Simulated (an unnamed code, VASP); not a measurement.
# Cross-check of TiClO (TiClO monolayer) between VASP and the unnamed code, part 2 of 3

Aim: how closely do two programs agree when they are given the same cell, functional and k mesh? The cell is taken from a series of runs on this material, whose earlier steps may have relaxed, scaled, displaced or heated it; both programs get it as it stands.

VASP 6.6.1 and the unnamed code.

So far: Starting point; the unnamed code: single point, PBEsol, DFT+U, pair 1.

## (3) VASP: single point, PBEsol, DFT+U, pair 1

Level of this step: PBEsol, DFT+U (Ti d 2.1 eV), spin-polarised from a ferromagnetic start; plane waves and PAW (Ti_sv, Cl, O) (VASP).

The same cell, functional, mesh and smearing now go to VASP, with its own data sets.

Lines of VASP's logs that name or quote its potential files are left out.

Input file INCAR:

```
SYSTEM = TiClO
PREC = Accurate
ENCUT = 520
EDIFF = 1E-06
NELM = 200
ISMEAR = -1
SIGMA = 0.04
LREAL = .FALSE.
ALGO = Normal
GGA = PS
NBANDS = 70
ISPIN = 2
MAGMOM = 0.68 0.68 0.68 0.68 -0 -0 -0 -0 -0.02 -0.02 -0.02 -0.02
LDAU = .TRUE.
LDAUTYPE = 2
LDAUL = 2 -1 -1
LDAUU = 2.1 0 0
LDAUJ = 0 0 0
LDAUPRINT = 1
LASPH = .TRUE.
LMAXMIX = 4
LORBIT = 11
LWAVE = .FALSE.
LCHARG = .FALSE.
ISIF = 2
GGA_COMPAT = .FALSE.
KPAR = 2
```

Input file POSCAR:

```
TiClO
1.0
    6.9628000000      0.0000000000      0.0000000000
    0.0000000000      3.7900000000      0.0000000000
    0.0000000000      0.0000000000     20.1392000000
Ti Cl O
4 4 4
Direct
    0.0000000000      0.5000000000      0.5486440000
    0.5000000000      0.5000000000      0.5486440000
    0.2500000000      0.0000000000      0.4513560000
    0.7500000000      0.0000000000      0.4513560000
    0.2500000000      0.5000000000      0.6275920000
    0.7500000000      0.5000000000      0.6275920000
    0.0000000000      0.0000000000      0.3724080000
    0.5000000000      0.0000000000      0.3724080000
    0.2500000000      0.5000000000      0.4740830000
    0.7500000000      0.5000000000      0.4740830000
    0.0000000000      0.0000000000      0.5259170000
    0.5000000000      0.0000000000      0.5259170000
```

Input file KPOINTS:

```
Automatic mesh
0
Gamma
4 7 1
0 0 0
```

PAW data sets: Ti_sv, Cl and O (PBE family, release 64).

Launch:

```console
$ mpirun -np 2 vasp_std
```

Numbers of over 12 decimals in the logs are rounded to 6 here.

The log of the run:

```text
[banner, memory and clock lines left out]
running    2 mpi-ranks, on    1 nodes
 distrk:  each k-point on    1 cores,    2 groups
 distr:  one band on    1 cores,    1 groups

 POSCAR found type information on POSCAR TiClO
 POSCAR found :  3 types and      12 ions
|                                                                             |
|               ----> ADVICE to this user running VASP <----                  |
|                                                                             |
|     You enforced a specific xc type in the INCAR file but a different       |
|     [... a line on the potential file left out ...]
|     I HOPE YOU KNOW WHAT YOU ARE DOING!                                     |
|                                                                             |

 LDA part: xc-table for (Slater+PW92), standard interpolation
 POSCAR, INCAR and KPOINTS ok, starting setup
 FFT: planning ... GRIDC
 FFT: planning ... GRID_SOFT
 FFT: planning ... GRID
 WAVECAR not read
 entering main loop
       N       E                     dE             d eps       ncg     rms          rms(c)
DAV:   1     0.119882253620E+04    0.11988E+04   -0.46483E+04  3816   0.126E+03
DAV:   2     0.841792858183E+02   -0.11146E+04   -0.10770E+04  4274   0.372E+02
DAV:   3    -0.853550703770E+02   -0.16953E+03   -0.16759E+03  4366   0.148E+02
DAV:   4    -0.100685575399E+03   -0.15331E+02   -0.15255E+02  5464   0.424E+01
DAV:   5    -0.102171049286E+03   -0.14855E+01   -0.14846E+01  5080   0.926E+00    0.323E+01
DAV:   6    -0.835083869743E+02    0.18663E+02   -0.88459E+01  5064   0.558E+01    0.136E+01
DAV:   7    -0.841250484068E+02   -0.61666E+00   -0.13625E+01  4436   0.176E+01    0.961E+00
DAV:   8    -0.845030918896E+02   -0.37804E+00   -0.33643E+00  4164   0.568E+00    0.534E+00
DAV:   9    -0.844802777405E+02    0.22814E-01   -0.37586E-01  4334   0.369E+00    0.250E+00
DAV:  10    -0.845088501036E+02   -0.28572E-01   -0.11193E-01  4290   0.186E+00    0.125E+00
DAV:  11    -0.845576844103E+02   -0.48834E-01   -0.34441E-02  4336   0.992E-01    0.489E-01
DAV:  12    -0.846324532292E+02   -0.74769E-01   -0.14141E-02  4444   0.469E-01    0.358E-01
DAV:  13    -0.846862803434E+02   -0.53827E-01   -0.65696E-03  4196   0.241E-01    0.269E-01
DAV:  14    -0.847627924236E+02   -0.76512E-01   -0.11061E-02  4244   0.237E-01    0.175E-01
[...]
DAV:  22    -0.848648294814E+02   -0.75341E-04   -0.49130E-06  3454   0.477E-03    0.168E-03
DAV:  23    -0.848648717150E+02   -0.42234E-04   -0.18398E-06  3188   0.265E-03    0.139E-03
DAV:  24    -0.848649009279E+02   -0.29213E-04   -0.13555E-06  3284   0.199E-03    0.630E-04
DAV:  25    -0.848649127185E+02   -0.11791E-04   -0.31235E-07  2754   0.110E-03    0.299E-04
DAV:  26    -0.848649200960E+02   -0.73775E-05   -0.29666E-07  2598   0.910E-04    0.242E-04
DAV:  27    -0.848649239189E+02   -0.38229E-05   -0.19813E-07  2518   0.709E-04    0.120E-04
DAV:  28    -0.848649252351E+02   -0.13162E-05   -0.83530E-08  2490   0.531E-04    0.653E-05
DAV:  29    -0.848649257034E+02   -0.46832E-06   -0.48380E-08  2380   0.380E-04
   1 F= -.84864926E+02 E0= -.84864909E+02  d E =-.344062E-04  mag=     4.0000
```

From OUTCAR (step 3):

```text
ion  position               nearest neighbor table
   1  0.000  0.500  0.549-  11 1.95  11 1.95   9 2.30  10 2.30   5 2.36   6 2.36
   2  0.500  0.500  0.549-  12 1.95  12 1.95   9 2.30  10 2.30   5 2.36   6 2.36
   3  0.250  0.000  0.451-   9 1.95   9 1.95  12 2.30  11 2.30   7 2.36   8 2.36
   4  0.750  0.000  0.451-  10 1.95  10 1.95  12 2.30  11 2.30   7 2.36   8 2.36
   5  0.250  0.500  0.628-   1 2.36   2 2.36
   6  0.750  0.500  0.628-   1 2.36   2 2.36
   7  0.000  0.000  0.372-   3 2.36   4 2.36
   8  0.500  0.000  0.372-   3 2.36   4 2.36
   9  0.250  0.500  0.474-   3 1.95   3 1.95   1 2.30   2 2.30
  10  0.750  0.500  0.474-   4 1.95   4 1.95   1 2.30   2 2.30
  11  0.000  0.000  0.526-   1 1.95   1 1.95   4 2.30   3 2.30
  12  0.500  0.000  0.526-   2 1.95   2 1.95   4 2.30   3 2.30

  LATTYP: Found a simple orthorhombic cell.
 ALAT       =     3.7900000000
 B/A-ratio  =     1.8371503958
 C/A-ratio  =     5.3137730871

 Subroutine GETGRP returns: Found  8 space group operations
 (whereof  4 operations were pure point group operations)

The static configuration has the point symmetry C_2v.
 The point group associated with its full space group is D_2h.

 Found     12 irreducible k-points:

   k-points           NKPTS =     12   k-points in BZ     NKDIM =     12   number of bands    NBANDS=     70

   dimension x,y,z NGX =    54 NGY =   28 NGZ =  150
   dimension x,y,z NGXF=   108 NGYF=   56 NGZF=  300

   ENCUT  =  520.0 eV  38.22 Ry    6.18 a.u.  12.95  7.05 37.45*2*pi/ulx,y,z

   NELECT =     100.0000    total number of electrons

 k-points in reciprocal lattice and weights: Automatic mesh
   0.00000000  0.00000000  0.00000000       0.036
   0.25000000  0.00000000  0.00000000       0.071
   0.50000000  0.00000000  0.00000000       0.036
   0.00000000  0.14285714  0.00000000       0.071
   0.25000000  0.14285714  0.00000000       0.143
   0.50000000  0.14285714  0.00000000       0.071
   0.00000000  0.28571429  0.00000000       0.071
   0.25000000  0.28571429  0.00000000       0.143
   0.50000000  0.28571429  0.00000000       0.071
   0.00000000  0.42857143  0.00000000       0.071
   0.25000000  0.42857143  0.00000000       0.143
   0.50000000  0.42857143  0.00000000       0.071

atom =   1  type =  1  l = 2

 onsite density matrix

spin component  1

  0.0719  0.0000  0.0000 -0.0000  0.0000
  0.0000  0.0928 -0.0000 -0.0000 -0.0000
  0.0000 -0.0000  0.7164  0.0000 -0.2510
 -0.0000 -0.0000  0.0000  0.1427  0.0000
  0.0000 -0.0000 -0.2510  0.0000  0.3385

spin component  2

  0.0623 -0.0000 -0.0000  0.0000 -0.0000
 -0.0000  0.0773  0.0000  0.0000 -0.0000
 -0.0000  0.0000  0.0575 -0.0000  0.0621
  0.0000  0.0000 -0.0000  0.1264 -0.0000
 -0.0000 -0.0000  0.0621 -0.0000  0.1555

 occupancies and eigenvectors

  o =  0.0274  v =  0.0000  0.0000  0.0000  0.0000  0.0000  0.0000  0.0000  0.8998 -0.0000 -0.4364      0.0000  0.0000  0.0000  0.0000  0.0000  0.0000  0.0000  0.0000  0.0000  0.0000
  o =  0.0623  v =  0.0000  0.0000  0.0000  0.0000  0.0000  1.0000  0.0000  0.0000  0.0000  0.0000      0.0000  0.0000  0.0000  0.0000  0.0000  0.0000  0.0000  0.0000  0.0000  0.0000
  o =  0.0719  v =  1.0000  0.0000  0.0000  0.0000  0.0000  0.0000  0.0000  0.0000  0.0000  0.0000      0.0000  0.0000  0.0000  0.0000  0.0000  0.0000  0.0000  0.0000  0.0000  0.0000
  o =  0.0773  v =  0.0000  0.0000  0.0000  0.0000  0.0000  0.0000  1.0000  0.0000  0.0000  0.0000      0.0000  0.0000  0.0000  0.0000  0.0000  0.0000  0.0000  0.0000  0.0000  0.0000
  o =  0.0928  v =  0.0000  1.0000 -0.0000  0.0000 -0.0000  0.0000  0.0000  0.0000  0.0000  0.0000      0.0000  0.0000  0.0000  0.0000  0.0000  0.0000  0.0000  0.0000  0.0000  0.0000
  o =  0.1264  v =  0.0000  0.0000  0.0000  0.0000  0.0000  0.0000  0.0000  0.0000 -1.0000  0.0000      0.0000  0.0000  0.0000  0.0000  0.0000  0.0000  0.0000  0.0000  0.0000  0.0000
  o =  0.1427  v =  0.0000  0.0000  0.0000 -1.0000 -0.0000  0.0000  0.0000  0.0000  0.0000  0.0000      0.0000  0.0000  0.0000  0.0000  0.0000  0.0000  0.0000  0.0000  0.0000  0.0000
  o =  0.1857  v =  0.0000  0.0000  0.0000  0.0000  0.0000  0.0000  0.0000  0.4364  0.0000  0.8998      0.0000  0.0000  0.0000  0.0000  0.0000  0.0000  0.0000  0.0000  0.0000  0.0000
  o =  0.2132  v =  0.0000 -0.0000 -0.4464  0.0000 -0.8948  0.0000  0.0000  0.0000  0.0000  0.0000      0.0000  0.0000  0.0000  0.0000  0.0000  0.0000  0.0000  0.0000  0.0000  0.0000
  o =  0.8416  v =  0.0000  0.0000  0.8948 -0.0000 -0.4464  0.0000  0.0000  0.0000  0.0000  0.0000      0.0000  0.0000  0.0000  0.0000  0.0000  0.0000  0.0000  0.0000  0.0000  0.0000

atom =   2  type =  1  l = 2

 onsite density matrix

spin component  1

  0.0719 -0.0000 -0.0000  0.0000  0.0000
 -0.0000  0.0928 -0.0000  0.0000 -0.0000
 -0.0000 -0.0000  0.7164 -0.0000 -0.2510
  0.0000  0.0000 -0.0000  0.1427  0.0000
  0.0000 -0.0000 -0.2510  0.0000  0.3385

spin component  2

  0.0623  0.0000  0.0000  0.0000 -0.0000
  0.0000  0.0773  0.0000 -0.0000 -0.0000
[...]
o =  0.1857  v =  0.0000  0.0000  0.0000  0.0000  0.0000  0.0000  0.0000 -0.4364  0.0000 -0.8998      0.0000  0.0000  0.0000  0.0000  0.0000  0.0000  0.0000  0.0000  0.0000  0.0000
  o =  0.2132  v =  0.0000 -0.0000 -0.4464  0.0000 -0.8948  0.0000  0.0000  0.0000  0.0000  0.0000      0.0000  0.0000  0.0000  0.0000  0.0000  0.0000  0.0000  0.0000  0.0000  0.0000
  o =  0.8416  v =  0.0000  0.0000 -0.8948 -0.0000  0.4464  0.0000  0.0000  0.0000  0.0000  0.0000      0.0000  0.0000  0.0000  0.0000  0.0000  0.0000  0.0000  0.0000  0.0000  0.0000

 average (electrostatic) potential at core
       1 -82.9919       2 -82.9919       3 -82.9919       4 -82.9919       5 -97.7263
       6 -97.7263       7 -97.7263       8 -97.7263       9 -77.3769      10 -77.3769
      11 -77.3769      12 -77.3769

 E-fermi :  -1.0158

 spin component 1
 k-point     1 :       0.0000    0.0000    0.0000
  band No.  band energies     occupation
    ...
     48      -4.3327      1.00000
     49      -2.0902      1.00000
     50      -1.8894      1.00000
     51      -1.4173      0.99996
     52      -1.4173      0.99996
     53      -0.7243      0.00068
     54      -0.2401      0.00000
     55      -0.2401      0.00000
     56       0.1457      0.00000
     57       0.4569      0.00000
    ...

 k-point     2 :       0.2500    0.0000    0.0000
  band No.  band energies     occupation
    ...
     48      -4.6093      1.00000
     49      -1.9143      1.00000
     50      -1.7249      1.00000
     51      -1.4650      0.99999
     52      -1.4211      0.99996
     53      -0.6830      0.00024
     54      -0.3804      0.00000
     55      -0.1612      0.00000
     56       0.0855      0.00000
     57       0.4719      0.00000
    ...

 k-point     3 :       0.5000    0.0000    0.0000
  band No.  band energies     occupation
    ...
     48      -4.6951      1.00000
     49      -1.6295      1.00000
     50      -1.6295      1.00000
     51      -1.5107      1.00000
     52      -1.5107      1.00000
     53      -0.5593      0.00001
     54      -0.5593      0.00001
     55      -0.0466      0.00000
     56      -0.0466      0.00000
     57       0.6532      0.00000
    ...

 k-point     4 :       0.0000    0.1429    0.0000
  band No.  band energies     occupation
    ...
     48      -4.5368      1.00000
     49      -2.0510      1.00000
     50      -1.9171      1.00000
     51      -1.4075      0.99994
     52      -1.4075      0.99994
     53      -0.3712      0.00000
     54      -0.2120      0.00000
     55      -0.2120      0.00000
     56       0.2350      0.00000
     57       0.2350      0.00000
    ...

 k-point     5 :       0.2500    0.1429    0.0000
  band No.  band energies     occupation
    ...
     48      -4.4651      1.00000
     49      -1.8784      1.00000
     50      -1.7534      1.00000
     51      -1.4457      0.99998
     52      -1.4259      0.99996
     53      -0.3638      0.00000
     54      -0.2234      0.00000
     55      -0.1810      0.00000
     56       0.1333      0.00000
     57       0.1596      0.00000
    ...

 k-point     6 :       0.5000    0.1429    0.0000
  band No.  band energies     occupation
    ...
     48      -4.5343      1.00000
     49      -1.6021      1.00000
     50      -1.6021      1.00000
     51      -1.5265      1.00000
     52      -1.5265      1.00000
     53      -0.3120      0.00000
     54      -0.3120      0.00000
     55      -0.0493      0.00000
     56      -0.0493      0.00000
     57       0.3072      0.00000
    ...

  Total        1.0608710      0.4986786      1.6286917      0.0000000      0.0000000      0.0000000
  in kB        3.1982162      1.5033702      4.9100296      0.0000000      0.0000000      0.0000000
  external PRESSURE =       3.2038720 kB  Pullay stress =       0.0000000 kB

  energy-cutoff  :      520.00
  volume of cell :      531.45
      direct lattice vectors                 reciprocal lattice vectors
     6.962800000  0.000000000  0.000000000     0.143620383  0.000000000  0.000000000
     0.000000000  3.790000000  0.000000000     0.000000000  0.263852243  0.000000000
     0.000000000  0.000000000 20.139200000     0.000000000  0.000000000  0.049654405

 POSITION                                       TOTAL-FORCE (eV/Angst)
 -----------------------------------------------------------------------------------
      0.00000      1.89500     11.04925        -0.000000     -0.000000     -0.963918
      3.48140      1.89500     11.04925        -0.000000     -0.000000     -0.963918
      1.74070      0.00000      9.08995         0.000000     -0.000000      0.963918
      5.22210      0.00000      9.08995        -0.000000     -0.000000      0.963918
      1.74070      1.89500     12.63920        -0.000000     -0.000000      0.669594
      5.22210      1.89500     12.63920        -0.000000     -0.000000      0.669594
      0.00000      0.00000      7.50000        -0.000000     -0.000000     -0.669594
      3.48140      0.00000      7.50000        -0.000000     -0.000000     -0.669594
      1.74070      1.89500      9.54765        -0.000000      0.000000      0.624954
      5.22210      1.89500      9.54765        -0.000000      0.000000      0.624954
      0.00000      0.00000     10.59155         0.000000     -0.000000     -0.624954
      3.48140      0.00000     10.59155         0.000000     -0.000000     -0.624954
 -----------------------------------------------------------------------------------
    total drift:                                0.000000      0.000000     -0.000000

  FREE ENERGIE OF THE ION-ELECTRON SYSTEM (eV)
  ---------------------------------------------------
  free  energy   TOTEN  =       -84.8649257034 eV

  energy  without entropy=      -84.8648912972  energy(sigma->0) =      -84.86490850

 total charge
# of ion       s       p       d       tot
------------------------------------------
    1        2.175   6.182   1.818  10.175
    2        2.175   6.182   1.818  10.175
    3        2.175   6.182   1.818  10.175
    4        2.175   6.182   1.818  10.175
    5        1.589   3.549   0.000   5.138
    6        1.589   3.549   0.000   5.138
    7        1.589   3.549   0.000   5.138
    8        1.589   3.549   0.000   5.138
    9        1.558   3.488   0.000   5.046
   10        1.558   3.488   0.000   5.046
   11        1.558   3.488   0.000   5.046
   12        1.558   3.488   0.000   5.046
--------------------------------------------------
tot         21.291  52.876   7.271  81.438

 magnetization (x)
# of ion       s       p       d       tot
------------------------------------------
    1        0.009   0.007   0.879   0.894
    2        0.009   0.007   0.879   0.894
    3        0.009   0.007   0.879   0.894
    4        0.009   0.007   0.879   0.894
    5       -0.001  -0.008   0.000  -0.008
    6       -0.001  -0.008   0.000  -0.008
    7       -0.001  -0.008   0.000  -0.008
    8       -0.001  -0.008   0.000  -0.008
    9       -0.001  -0.020   0.000  -0.021
   10       -0.001  -0.020   0.000  -0.021
   11       -0.001  -0.020   0.000  -0.021
   12       -0.001  -0.020   0.000  -0.021
--------------------------------------------------
tot          0.028  -0.083   3.516   3.461

[... 6 further parts left out ...]
```

The magnetic state follows from one typed start and may not be the lowest.

## (4) Comparison

Known differences besides the potentials themselves: VASP starts from the moments at which the unnamed code ended; U acts on the PAW sphere in VASP and on atomic orbitals in the unnamed code, so only states and trends compare; the cutoff is 420 eV in the unnamed code and 520 eV in VASP; the unnamed code makes its cores anew for this functional, VASP keeps those of its PBE data sets; site moments are counted in spheres of each program's own size. Total energies have different zeros and are not compared.

Compared:

```csv
quantity,unnamed code,VASP,difference
total moment (μB),4.00,4.00,0.00
moment on Ti1 (μB),0.68,0.89,-0.22
moment on Ti2 (μB),0.68,0.89,-0.22
moment on Ti3 (μB),0.68,0.89,-0.22
moment on Ti4 (μB),0.68,0.89,-0.22
```

Where the cell holds vacuum, a pressure given here is an average over it and none of the material.

## (5) the unnamed code: single point, PBEsol, DFT+U, pair 2

A single point takes one fixed geometry, so differences don't come from the geometry; what else differs is listed under the comparison.

The cell is taken from a series of runs on this material, whose earlier steps may have relaxed, scaled, displaced or heated it; both programs get it as it stands.

Input file input.yaml:

```yaml
crystal:
  lattice:
    - [6.9628, 0.0, 0.0]
    - [0.0, 3.79, 0.0]
    - [0.0, 0.0, 20.1392]
  atoms:
    - { symbol: Ti, position: [0.0, 0.5, 0.548644], spin: 1.0 }
    - { symbol: Ti, position: [0.5, 0.5, 0.548644], spin: -1.0 }
    - { symbol: Ti, position: [0.25, 0.0, 0.451356], spin: 1.0 }
    - { symbol: Ti, position: [0.75, 0.0, 0.451356], spin: -1.0 }
    - { symbol: Cl, position: [0.25, 0.5, 0.627592] }
    - { symbol: Cl, position: [0.75, 0.5, 0.627592] }
    - { symbol: O, position: [0.25, 0.5, 0.474083] }
    - { symbol: O, position: [0.75, 0.5, 0.474083] }
    - { symbol: O, position: [0.0, 0.0, 0.525917] }
    - { symbol: O, position: [0.5, 0.0, 0.525917] }
    - { symbol: Cl, position: [0.0, 0.0, 0.372408] }
    - { symbol: Cl, position: [0.5, 0.0, 0.372408] }
magnetization:
  spin_polarized: true
kpoints:
  mp_grid: { grid: [4, 7, 1] }
hamiltonian:
  xc: pbesol
  hubbard:
    sites:
      - { species: Ti, l: d, u_eff: 2.1 }
      - { site: 0, l: d, u_eff: 2.1, starting_ns: [{ spin: up, occupation_matrix: ti1_major }, { spin: down, occupation_matrix: ti1_minor }] }
      - { site: 1, l: d, u_eff: 2.1, starting_ns: [{ spin: up, occupation_matrix: ti1_minor }, { spin: down, occupation_matrix: ti1_major }] }
      - { site: 2, l: d, u_eff: 2.1, starting_ns: [{ spin: up, occupation_matrix: ti2_major }, { spin: down, occupation_matrix: ti2_minor }] }
      - { site: 3, l: d, u_eff: 2.1, starting_ns: [{ spin: up, occupation_matrix: ti2_minor }, { spin: down, occupation_matrix: ti2_major }] }
    projectors: ortho-atomic
    occupation_matrices:
      ti1_major:
        matrix:
          - [0.838, 0.0, 0.0, -0.288, 0.0]
          - [0.0, 0.208, 0.0, 0.0, 0.0]
          - [0.0, 0.0, 0.142, 0.0, 0.0]
          - [-0.288, 0.0, 0.0, 0.407, 0.0]
          - [0.0, 0.0, 0.0, 0.0, 0.127]
      ti1_minor:
        matrix:
          - [0.092, 0.0, 0.0, 0.067, 0.0]
          - [0.0, 0.188, 0.0, 0.0, 0.0]
          - [0.0, 0.0, 0.121, 0.0, 0.0]
          - [0.067, 0.0, 0.0, 0.199, 0.0]
          - [0.0, 0.0, 0.0, 0.0, 0.112]
      ti2_major:
        matrix:
          - [0.838, 0.0, 0.0, -0.288, 0.0]
          - [0.0, 0.208, 0.0, 0.0, 0.0]
          - [0.0, 0.0, 0.142, 0.0, 0.0]
          - [-0.288, 0.0, 0.0, 0.407, 0.0]
          - [0.0, 0.0, 0.0, 0.0, 0.127]
      ti2_minor:
        matrix:
          - [0.092, 0.0, 0.0, 0.067, 0.0]
          - [0.0, 0.188, 0.0, 0.0, 0.0]
          - [0.0, 0.0, 0.121, 0.0, 0.0]
          - [0.067, 0.0, 0.0, 0.199, 0.0]
          - [0.0, 0.0, 0.0, 0.0, 0.112]
scf:
  occupations: { method: fermi_dirac, width: 0.04 }
output:
  eigenvalues: true
```

Launch:

```console
$ dft run input.yaml --threads 4 --pin off --max-ram 8192MiB --backend cpu --events-out ev --progress --plain --runs-dir out
```

The log of the run:

```text
[...]
Crystal: 12 atoms, lattice volume = 531.454 Å³
Basis set: ecut = 420 eV, 10425 PW (Γ)
Bands: 64, of which v1, the nominal top of the filled ones, is band 50 counted from 1 (49 counted from 0)
Symmetry: 4 space group operations
[...]
k-points: 12 of 28
[...]
Starting moments: Σ|m| = 4 μB on 4 of 12 sites
[...]
k-point 1 ↑: bands = [... 46 lower, -3.4933, -3.4749, -1.0984, -1.0242, 0.6909, 0.9007, 1.0891, 1.2614, ... 10 higher]
  k-point 2 ↑: bands = [... 46 lower, -3.6327, -3.3427, -1.1186, -1.0799, 1.0142, 1.0187, 1.2834, 1.3513, ... 10 higher]
  k-point 11 ↓: bands = [... 46 lower, -3.7752, -3.7697, -0.9752, -0.9574, 1.2756, 1.3295, 1.5775, 1.6226, ... 10 higher]
Occupation matrices written to <dir>
[key lines of the parts left out:]
SCF converged after 14 iterations
Magnetization: 0.0000 μB (50.0000 up, 50.0000 down)
Free energy (F): -16393.884233 eV
Fermi energy:    -0.202314 eV
```

It took 11 s on 4 threads of Arm Neoverse V1, shared host; peak memory 1.6 GiB.

(Part 2 of 3 ends here.)

[Lines on the potential files, build, host, timing and source positions are cut from VASP's logs without a mark.]

[Logs are printed without paths, hosts, clocks, repeated set-up lines and the standing remarks that a program may print on its own settings, such as how far it seeks lower states.]

[Hosts, paths, dates, database ids (printed as entryN), source tags and the programs' standing remarks are cut or masked in the printed files.]

[VASP runs that did not converge can be left out without a line of their own.]
